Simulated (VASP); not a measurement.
These are PBE GGA, VASP's PBE PAW potentials (set 64) (plane waves; VASP) values and carry that method's errors. Each cell was relaxed at this level, without spin-orbit coupling.

Which of these comes out without a gap?
A. Ba, Im-3m (229)
B. CsBr, Pm-3m (221)
C. SnO2, P4_2/mnm (136)
D. HgS, P3_221 (154)

A, Ba, Im-3m (229). The others have gaps of 4.25 eV (CsBr, Pm-3m (221)), 0.64 eV (SnO2, P4_2/mnm (136)), 1.76 eV (HgS, P3_221 (154)).
